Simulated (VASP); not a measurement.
Here is the system:

```yaml
crystal:
  lattice:
    - [0.00000, 3.20350, 3.20350]
    - [3.20350, 0.00000, 3.20350]
    - [3.20350, 3.20350, 0.00000]
  atoms:
    - { symbol: Mg, position: [0.25000, 0.25000, 0.25000] }
    - { symbol: Mg, position: [0.75000, 0.75000, 0.75000] }
    - { symbol: Ge, position: [0.00000, 0.00000, 0.00000] }
```

Method: PBE GGA, VASP's PBE PAW potentials (set 64) (plane waves; VASP). Run with 480 eV cut-off, 6×6×6 Γ-centred mesh, Gaussian smearing of 0.050 eV, potentials Mg Ge_d.

Each row applies one change to this cell, with the atoms kept at their fractional positions (under shear the Mg atoms could relax further, which would lower the energy and the shear stress). The cell was relaxed at other settings and keeps the small stress of the first row; at a fixed cut-off the stress holds a Pulay part, so it need not integrate to ΔE exactly. Stress is in GPa, positive when the cell is compressed; gaps are those on the k-mesh, and 0.00 means metallic.

```json
[
 {"change": "none", "ΔE (meV/atom)": "0.0", "σxx": "0.08", "σyy": "0.08", "σzz": "0.08", "largest shear component, with its sign (GPa)": "0.00", "gap (eV)": "0.15"},
 {"change": "uniaxial strain of -4.0 % along z", "ΔE (meV/atom)": "13.2", "σxx": "1.15", "σyy": "1.15", "σzz": "4.71", "largest shear component, with its sign (GPa)": "0.00", "gap (eV)": "0.00"},
 {"change": "shear strain γ_xy = -2.0 %", "ΔE (meV/atom)": "1.2", "σxx": "0.11", "σyy": "0.11", "σzz": "0.09", "largest shear component, with its sign (GPa)": "0.86", "gap (eV)": "0.07"},
 {"change": "biaxial strain of +3.0 % in the xy plane", "ΔE (meV/atom)": "13.8", "σxx": "-3.34", "σyy": "-3.34", "σzz": "-1.05", "largest shear component, with its sign (GPa)": "0.00", "gap (eV)": "0.04"},
 {"change": "biaxial strain of -3.0 % in the xz plane", "ΔE (meV/atom)": "18.6", "σxx": "4.56", "σyy": "1.72", "σzz": "4.56", "largest shear component, with its sign (GPa)": "0.00", "gap (eV)": "0.00"},
 {"change": "biaxial strain of +0.5 % in the xz plane", "ΔE (meV/atom)": "0.2", "σxx": "-0.56", "σyy": "-0.13", "σzz": "-0.56", "largest shear component, with its sign (GPa)": "0.00", "gap (eV)": "0.13"}
]
```

Failed runs are left out, and for metals the shear rows, which the mesh's noise covers.

The compound is Mg2Ge in the antifluorite structure.
